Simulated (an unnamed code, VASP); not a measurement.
# Cross-check of Cu2Os (Cu-Os-Cu stack, (111) layers) between VASP and the unnamed code

Wanted: the spread between two codes on one cell, functional and k mesh. Of the first pair: The structure shown is the start of the unnamed-code relaxation below; VASP solves that cell, so the two are compared at the walk's first step.

Calculated with the unnamed code; plane waves, with VASP 6.6.1 beside it; PBEsol.

## (1) Set-up

The cell holds 3 atoms: 2 Cu and 1 Os. Its edges and angles: a = 2.709 Å, b = 2.709 Å, c = 32.649 Å, α = 90.0°, β = 90.0°, γ = 120.0°. It derives from Cu2Os. Vacuum lies along c. The height across the vacuum is the one that the program set for its solve, not the one typed.

## (2) the unnamed code: relaxation, PBEsol

The unnamed code runs on its PAW soft_1 files.

The two programs are compared at the cell with which this relaxation starts, whose forces are those of its first step.

File input.yaml:

```yaml
crystal:
  lattice:
    - [2.70946, 0.0, 0.0]
    - [-1.35473, 2.34646, 0.0]
    - [0.0, 0.0, 15.42453]
  atoms:
    - { symbol: Cu, position: [0.0, 0.0, 0.3565748] }
    - { symbol: Os, position: [0.33333333, 0.66666667, 0.5] }
    - { symbol: Cu, position: [0.66666667, 0.33333333, 0.6434252] }
  periodic: [true, true, false]
kpoints:
  mp_grid: { grid: [9, 9, 1] }
hamiltonian:
  xc: pbesol
  pseudopotentials: { kind: paw, paw: { folder: soft_1 }, xc_functional: pbe }
scf:
  occupations: { method: gaussian, width: 0.1 }
output:
  forces: true
  stress: true
  eigenvalues: true
relax:
  adjacent_minimum: "off"
  f_tol: 0.05
  max_steps: 80
  cell: { stress_2d_tol: 0.02 }
```

Run with:

```console
> dft run input.yaml --threads 4 --pin off --max-ram 12288MiB --backend cpu --events-out ev --progress --plain --runs-dir out
```

Numbers of over 12 decimals in the logs are rounded to 6 here.

What it wrote:

```text
Warning: crystal.periodic: the lattice vector that does not repeat stood 0.000° off the slab's normal, 15.425 Å along it as the deck builds it. The run solves the slab on a vector along the normal, 32.649 Å long, with every atom where it was (on the deck's vector they left 11.00 Å outside them, and the widest stretch free of ions among them is 2.21 Å). A fractional position that the run reports is one of the run's ce [...]
The last accepted step is kept in <dir> (removed where the run ends without a failure and the disk answers)
crystal.periodic: the lattice vector that does not repeat stood 0.000° off the slab's normal, 15.425 Å along it as the deck builds it. The run solves the slab on a vector along the normal, 32.649 Å long, with every atom where it was (on the deck's vector they left 11.00 Å outside them, and the widest stretch free of ions among them is 2.21 Å). A fractional position that the run reports is one of the run's cell, which [...]
Engine: dft, aarch64-unknown-linux-gnu
Pseudopotentials: kind: paw
Pseudopotential: Cu, paw, valence charge 19, recommended cutoff 420 eV (normal), soft_1/Cu.paw
Pseudopotential: Os, paw, valence charge 16, recommended cutoff 420 eV (normal), soft_1/Os.paw
Functional definition: PBEsol
  exchange = pbesol_x
  correlation = pbesol_c
Crystal: 3 atoms, lattice volume = 207.571 Å³
Basis set: ecut = 420 eV, 4099 PW (Γ), exchange–correlation on 40×40×450 points (8 copies of the dense FFT grid, shifted against one another)
Bands: 33, of which v1, the nominal top of the filled ones, is band 27 counted from 1 (26 counted from 0)
Symmetry: 12 space group operations
Space group: P-3m1 (ITA 164), of the structure as read, at distance tolerance 5.9e-5 Å
k-points: 12 of 81
Non-local potential: Cu, projectors of the file, l = 0: 3, l = 1: 2, l = 2: 3, l = 3: 1
Non-local potential: Os, projectors of the file, l = 0: 3, l = 1: 2, l = 2: 2, l = 3: 1
PAW form: soft (Blöchl's): semilocal exchange-correlation on the pseudo side does not see the compensation charge
PAW frozen core: Cu, regenerated for the run's functional, and the local potential with it (the file was generated under x = pbe(κ = 0.804, μ = 0.219515), c = pbe(β = 0.066725))
PAW frozen core: Os, regenerated for the run's functional, and the local potential with it (the file was generated under x = pbe(κ = 0.804, μ = 0.219515), c = pbe(β = 0.066725))
PAW one-centre angular grid: Cu, 590 points (default); XC on 64 Gauss nodes
PAW one-centre angular grid: Os, 590 points (default); XC on 64 Gauss nodes
Initial density: superposition of atomic densities (neutral atoms: chi_scale 0, normalization atom)
Initial wavefunctions: pseudopotential atomic-orbital guess
Functional: x = pbesol(κ = 0.804, μ = 0.123457), c = pbesol(β = 0.046)
[...]
SCF iter   7: F=-24427.632485 eV  HF=-24427.632485 eV  |F-HF|=3.11e-7  |Δ(HF+E_count)|=   1.21e-6  Δρ=2.64e-6  dr2=6.68e-9  ethr=5.56e-10  ⟨swp⟩=14.8  Hψ=2541  notcnv=0
SCF 4 converged in 7 iterations: F = -24427.632485 eV  dr2 = 6.68e-9
relax step   4: F+E_penalty+E_count = -24427.63248500 eV  Δ(F+E_penalty+E_count) = -2.705e-3 eV  max|allowed force component| = 8.405e-3 eV/Å  Δτ_max = 0.0033 Å  P = -0.057 N/m  Ω = 189.557 Å³  energy of the carried Pulay correction = +2.313e-3 eV  fix = [c, alpha, beta]  reactions: c -0.000 N/m  (7 SCF iters, dr2 threshold 3.00e-7 eV, accepted)
[...]
relax step   5: F+E_penalty+E_count = -24427.63251936 eV  Δ(F+E_penalty+E_count) = -3.436e-5 eV  max|allowed force component| = 1.008e-3 eV/Å  Δτ_max = 0.0016 Å  P = -0.004 N/m  Ω = 189.459 Å³  energy of the carried Pulay correction = +2.327e-3 eV  fix = [c, alpha, beta]  reactions: c -0.000 N/m  (7 SCF iters, dr2 threshold 3.96e-9 eV, accepted)
[...]
relax step   6: F+E_penalty+E_count = -24427.62982545 eV  Δ(F+E_penalty+E_count) = +2.694e-3 eV  max|allowed force component| = 1.204e-3 eV/Å  Δτ_max = 0.0000 Å  P = +0.011 N/m  Ω = 189.459 Å³  fix = [c, alpha, beta]  reactions: c +0.000 N/m  stress off target by 1.14e-2 N/m on what of the cell is left free  SCF on the basis re-selected at this cell (its energy is not comparable with the rows above)  (10 SCF iters)
basis re-selected at this cell: Δ(F+E_penalty+E_count) = +2.694e-3 eV, ΔP = +0.015 N/m vs the last step (what re-selecting the basis moved, of the pressure what is left beyond the Pulay correction that the steps carried, after the strain that the cell walked since its last selection, with what the two solves' SCF thresholds leave and, on support functions, any second-order correction that the steps lacked; it is no measure of the basis error at this ecutwfc). The dense FFT grid was sized anew with the basis: this SCF ran on 18×18×225 points, the steps before it on 20×20×225, so part of this shift can come from that change (see relax.cell in the input reference). [rest of the remark cut]
SCF converged after 10 iterations
Free energy (F): -24427.629825 eV
Harris-Foulkes:  -24427.629825 eV  (|F-HF|=1.42e-10)
Internal energy: -24427.616537 eV  (E = F + TS)
E sigma→0 (E₀):  -24427.623181 eV
Entropy (-TS):   -0.013288 eV (-4.429 meV/atom)
Fermi energy:    -5.324284 eV
--- Per-component energies (eV) ---
  E_band       = -2099.761062
  E_kinetic    = 1015.728902
  E_local      = -284858.781339  (includes V_loc(G=0)·N_el)
  E_nonlocal   = 1986.577716
  E_hartree    = 140956.849514
  E_xc         = -367.897510
  E_vxc        = -421.260879  (∫ρ·V_xc dr)
  E_paw        = -12474.641730  (= ΣΔE_a)
  E_vpaw       = -1735.726881  (= ΣTr[D̂ρ^β])
  E_aug_tail   = 0.002288  (compensation charges beyond the density's cutoff)
  E_ewald      = 129313.885220
  E_core_change = 0.660403  (= ΣΔE_core)
  E_smearing   = -0.013288  (= −TS)
  E_closure    = -0.000000  (closes the sum)
  Σ components = -24427.629825   (vs F -24427.629825, Δ=0.00e0)
--- Forces (eV/Å), atoms counted from 1 ---
  atom   1  Cu    -0.00000000     0.00000000    -0.00120374
  atom   2  Os     0.00000000     0.00000000     0.00000000
  atom   3  Cu     0.00000000    -0.00000000     0.00120374
  max |Σ_I F_I| component: 1.85e-17 eV/Å
--- 2D stress c σ (N/m, compression-positive) ---
        0.011378       0.000000       0.000000
        0.000000       0.011378       0.000000
        0.000000       0.000000       0.000000
  P = ½ c Tr σ = 0.0114 N/m
--- Band table (eV; the first three rows and the last of 12) ---
  k-point 0: bands = [... 23 lower, -7.1588, -7.1588, -6.8289, -6.8289, -6.3843, -5.1083, -3.7973, -3.7973, ... 2 higher]
  k-point 1: bands = [... 23 lower, -7.4975, -7.2077, -7.1105, -6.5992, -5.7950, -5.4974, -3.9306, -2.9902, ... 2 higher]
  k-point 2: bands = [... 23 lower, -7.3703, -7.2796, -7.2234, -5.8586, -5.4016, -4.5692, -4.2473, -1.5398, ... 2 higher]
  k-point 11: bands = [... 23 lower, -6.8785, -6.4985, -6.4985, -5.0050, -0.4763, 0.0637, 0.0637, 0.4170, ... 2 higher]
--- Relaxed structure (5 steps of the walk, 5 accepted, 1 SCFs on fresh bases) ---
  F+E_penalty+E_count = -24427.62982545 eV   max|allowed force component| = 1.204e-3 eV/Å   (the final SCF, on the basis selected at the relaxed cell)
  cell:  # Å, volume = 189.4586 Å³
    - [2.588550, 0, 0]
    - [-1.294275, 2.241750, 0]
    - [0, 0, 32.649065200624]
  atoms:
    - { symbol: Cu, position: [2.5694657896006355e-18, 0, 0.170121] }
    - { symbol: Os, position: [0.333333, 0.666667, 0.236217] }
    - { symbol: Cu, position: [0.666667, 0.333333, 0.302313] }
```

Elapsed: 10 s, on 4 threads of Arm Neoverse V2, shared host; peak memory 0.55 GiB.

## (3) VASP: single point, PBEsol, start cell, pair 1

The same cell, functional, mesh and smearing now go to VASP, with its own data sets.

Lines of VASP's logs that name or quote its potential files are left out.

File INCAR:

```
SYSTEM = Cu2Os
PREC = Accurate
ENCUT = 520
EDIFF = 1E-06
NELM = 120
ISMEAR = 0
SIGMA = 0.1
LREAL = .FALSE.
ALGO = Normal
GGA = PS
NBANDS = 21
LASPH = .TRUE.
LORBIT = 11
LWAVE = .FALSE.
LCHARG = .FALSE.
ISIF = 2
LDIPOL = .TRUE.
IDIPOL = 3
DIPOL = 0.5 0.5 0.236
LVHAR = .TRUE.
GGA_COMPAT = .FALSE.
NELMDL = -8
KPAR = 2
```

File POSCAR:

```
Cu2Os
1.0
    2.7094590000      0.0000000000      0.0000000000
   -1.3547300000      2.3464610000      0.0000000000
    0.0000000000      0.0000000000     32.6490650000
Cu Os
2 1
Direct
    0.0000000520      0.9999998579      0.1684580860
    0.6666667186      0.3333331913      0.3039759638
    0.3333333853      0.6666665246      0.2362170249
```

File KPOINTS:

```
Automatic mesh
0
Gamma
9 9 1
0 0 0
```

The projector-augmented-wave data sets are Cu and Os (PBE family, release 64).

Run with:

```console
> mpirun -np 2 vasp_std
```

What it wrote:

```text
[banner, memory and clock lines left out]
running    2 mpi-ranks, on    1 nodes
 distrk:  each k-point on    1 cores,    2 groups
 distr:  one band on    1 cores,    1 groups

 POSCAR found type information on POSCAR CuOs
 POSCAR found :  2 types and       3 ions
|                                                                             |
|               ----> ADVICE to this user running VASP <----                  |
|                                                                             |
|     You enforced a specific xc type in the INCAR file but a different       |
|     [... a line on the potential file left out ...]
|     I HOPE YOU KNOW WHAT YOU ARE DOING!                                     |
|                                                                             |

 LDA part: xc-table for (Slater+PW92), standard interpolation
 POSCAR, INCAR and KPOINTS ok, starting setup
 FFT: planning ... GRIDC
 FFT: planning ... GRID_SOFT
 FFT: planning ... GRID
 WAVECAR not read
 entering main loop
       N       E                     dE             d eps       ncg     rms          rms(c)
DAV:   1     0.226289359292E+03    0.22629E+03   -0.11253E+04   504   0.125E+03
DAV:   2     0.456762774813E+01   -0.22172E+03   -0.20428E+03   544   0.295E+02
DAV:   3    -0.190785383935E+02   -0.23646E+02   -0.21764E+02   840   0.108E+02
DAV:   4    -0.211938870609E+02   -0.21153E+01   -0.19247E+01   642   0.323E+01
DAV:   5    -0.212816676257E+02   -0.87781E-01   -0.85102E-01   640   0.733E+00
DAV:   6    -0.212843219600E+02   -0.26543E-02   -0.26532E-02   656   0.117E+00
DAV:   7    -0.212844822899E+02   -0.16033E-03   -0.16033E-03   688   0.265E-01
DAV:   8    -0.212844861497E+02   -0.38598E-05   -0.38596E-05   607   0.341E-02    0.194E+01
DAV:   9    -0.238096774356E+02   -0.25252E+01   -0.53282E+01   607   0.203E+02    0.166E+01
DAV:  10    -0.185136341295E+02    0.52960E+01   -0.24679E+01   668   0.113E+02    0.240E+00
DAV:  11    -0.184517617524E+02    0.61872E-01   -0.28681E+00   714   0.208E+01    0.313E+00
DAV:  12    -0.183160888671E+02    0.13567E+00   -0.85707E-01   826   0.201E+01    0.131E+00
DAV:  13    -0.182982666505E+02    0.17822E-01   -0.14808E-01   765   0.858E+00    0.402E-01
DAV:  14    -0.182982075370E+02    0.59113E-04   -0.96681E-03   786   0.180E+00    0.281E-01
[...]
DAV:  19    -0.182974051545E+02   -0.43743E-04   -0.73239E-05   647   0.197E-01    0.803E-03
DAV:  20    -0.182974335527E+02   -0.28398E-04   -0.62245E-06   629   0.361E-02    0.552E-03
DAV:  21    -0.182974889925E+02   -0.55440E-04   -0.58682E-06   550   0.472E-02    0.204E-03
DAV:  22    -0.182975068027E+02   -0.17810E-04   -0.11667E-06   391   0.194E-02    0.220E-03
DAV:  23    -0.182975221476E+02   -0.15345E-04   -0.11602E-06   406   0.120E-02    0.605E-04
DAV:  24    -0.182975257027E+02   -0.35551E-05   -0.11323E-07   392   0.587E-03    0.694E-04
DAV:  25    -0.182975294113E+02   -0.37086E-05   -0.20738E-07   348   0.976E-03    0.853E-04
DAV:  26    -0.182975298862E+02   -0.47494E-06   -0.76230E-08   377   0.708E-03
   1 F= -.18297530E+02 E0= -.18291038E+02  d E =-.129828E-01
```

From OUTCAR (step 3):

```text
ion  position               nearest neighbor table
   1  0.000  1.000  0.168-   3 2.71   3 2.71   3 2.71
   2  0.667  0.333  0.304-   3 2.71   3 2.71   3 2.71
   3  0.333  0.667  0.236-   1 2.71   2 2.71   2 2.71   1 2.71   1 2.71   2 2.71

  LATTYP: Found a hexagonal cell.
 ALAT       =     2.7094590000
 C/A-ratio  =    12.0500310210

 Subroutine GETGRP returns: Found 12 space group operations
 (whereof  6 operations were pure point group operations)

The static configuration has the point symmetry C_3v.
 The point group associated with its full space group is D_3d.

 Found     12 irreducible k-points:

   k-points           NKPTS =     12   k-points in BZ     NKDIM =     12   number of bands    NBANDS=     21

   dimension x,y,z NGX =    20 NGY =   20 NGZ =  250
   dimension x,y,z NGXF=    40 NGYF=   40 NGZF=  500

   ENCUT  =  520.0 eV  38.22 Ry    6.18 a.u.   5.04  5.04 60.71*2*pi/ulx,y,z

   NELECT =      30.0000    total number of electrons

 k-points in reciprocal lattice and weights: Automatic mesh
   0.00000000  0.00000000  0.00000000       0.012
   0.11111111  0.00000000  0.00000000       0.074
   0.22222222  0.00000000  0.00000000       0.074
   0.33333333 -0.00000000  0.00000000       0.074
   0.44444444  0.00000000  0.00000000       0.074
   0.11111111  0.11111111  0.00000000       0.074
   0.22222222  0.11111111  0.00000000       0.148
   0.33333333  0.11111111  0.00000000       0.148
   0.44444444  0.11111111  0.00000000       0.074
   0.22222222  0.22222222  0.00000000       0.074
   0.33333333  0.22222222  0.00000000       0.148
   0.33333333  0.33333333  0.00000000       0.025

 dipolmoment           0.000000      0.000000     -0.000002 electrons x Angstroem

 average (electrostatic) potential at core
       1 -73.2074       2 -73.2074       3 -54.5994

 E-fermi :  -2.7658

 k-point     1 :       0.0000    0.0000    0.0000
  band No.  band energies     occupation
    ...
     12      -4.4628      2.00000
     13      -4.4628      2.00000
     14      -4.0930      2.00000
     15      -4.0930      2.00000
     16      -3.5579      2.00000
     17      -2.2553      0.00000
     18      -1.5886      0.00000
     19      -1.5886      0.00000
     20       2.0284      0.00000
     21       2.2212      0.00000

 k-point     2 :       0.1111    0.0000    0.0000
  band No.  band energies     occupation
    ...
     13      -4.5019      2.00000
     14      -4.3166      2.00000
     15      -3.8619      2.00000
     16      -3.0741      1.99999
     17      -2.8128      1.49314
     18      -1.6906      0.00000
     19      -0.6253      0.00000
     20       2.3412      0.00000
     21       2.5840      0.00000

 k-point     3 :       0.2222    0.0000    0.0000
  band No.  band energies     occupation
    ...
     12      -4.6295      2.00000
     13      -4.5581      2.00000
     14      -4.4045      2.00000
     15      -3.1843      2.00000
     16      -2.8431      1.72536
     17      -2.0044      0.00000
     18      -1.9365      0.00000
     19       0.8209      0.00000
     20       3.2642      0.00000
     21       3.6412      0.00000

  Total       -6.2400370     -6.2400406     -3.3446867      0.0000013      0.0000000      0.0000000
  in kB      -48.1649459    -48.1649736    -25.8166181      0.0000103      0.0000000      0.0000000
  external PRESSURE =     -40.7155125 kB  Pullay stress =       0.0000000 kB

  energy-cutoff  :      520.00
  volume of cell :      207.57
      direct lattice vectors                 reciprocal lattice vectors
     2.709459000  0.000000000  0.000000000     0.369077369  0.213086936  0.000000000
    -1.354730000  2.346461000  0.000000000     0.000000000  0.426173714  0.000000000
     0.000000000  0.000000000 32.649065000     0.000000000  0.000000000  0.030628748

 POSITION                                       TOTAL-FORCE (eV/Angst)
 -----------------------------------------------------------------------------------
     -1.35473      2.34646      5.50000        -0.000000      0.000000      0.750266
      1.35473      0.78215      9.92453         0.000000     -0.000000     -0.750266
     -0.00000      1.56431      7.71227         0.000000      0.000000      0.000000
 -----------------------------------------------------------------------------------
    total drift:                               -0.000122      0.000121     -0.000536

  FREE ENERGIE OF THE ION-ELECTRON SYSTEM (eV)
  ---------------------------------------------------
  free  energy   TOTEN  =       -18.2975298862 eV

  energy  without entropy=      -18.2845470878  energy(sigma->0) =      -18.29103849

 vacuum level on the upper side and lower side of the slab         2.397         2.397

 total charge
# of ion       s       p       d       tot
------------------------------------------
    1        0.409   0.270   9.175   9.855
    2        0.409   0.270   9.175   9.855
    3        0.629   0.588   5.926   7.143
--------------------------------------------------
tot          1.447   1.128  24.277  26.853

[... 3 further parts left out ...]
```

The run ends at a pressure of -4.07 GPa, with forces up to 0.75 eV/Å.

## (4) Side by side

Known differences besides the potentials themselves: the unnamed code cuts the interaction across the vacuum, VASP repeats the sheet with a dipole correction (LDIPOL); the data sets hold 54 valence electrons in the unnamed code (on its PAW soft_1 files) and 30 in VASP; the cutoff is 420 eV in the unnamed code and 520 eV in VASP; the unnamed code makes its cores anew for this functional, VASP keeps those of its PBE data sets. Total energies have different zeros and are not compared.

Forces (eV/Å; atoms numbered as in POSCAR):

```csv
atom,"unnamed code x, y, z","VASP x, y, z"
Cu1,"0.000, 0.000, 0.776","0.000, 0.000, 0.750"
Cu2,"0.000, 0.000, -0.776","0.000, 0.000, -0.750"
Os3,"0.000, 0.000, 0.000","0.000, 0.000, 0.000"
```

The forces differ by 12 meV/Å r.m.s., which is 3.4 % of the r.m.s. force of 0.354 eV/Å (both taken over all components). Where the cell holds vacuum, a pressure given here is an average over it and none of the material.

## (5) Further runs

Further runs change the set-up of one program: the unnamed code's method, potentials or start, or VASP's data sets, cutoff or form of LDA. The table gives that difference for each run.

```csv
run,r.m.s. force difference (meV/Å)
as above,12
VASP with the data sets Cu_sv_GW and Os_sv_GW and a cutoff of 610 eV,0.99
```

## (6) the unnamed code: relaxation, PBEsol

This run makes the geometry at which the two programs are then compared.

The structure compared here is the end of the unnamed-code relaxation.

This is the run of step 2 again, met here at its other cell.

(Part 1 of 2 ends here.)

[Lines on the potential files, build, host, timing and source positions are cut from VASP's logs without a mark.]

[Logs are printed without paths, hosts, clocks, repeated set-up lines and the standing remarks that a program may print on its own settings, such as how far it seeks lower states.]

[Hosts, paths, dates, database ids (printed as entryN), source tags and the programs' standing remarks are cut or masked in the printed files.]

[VASP runs that did not converge can be left out without a line of their own.]
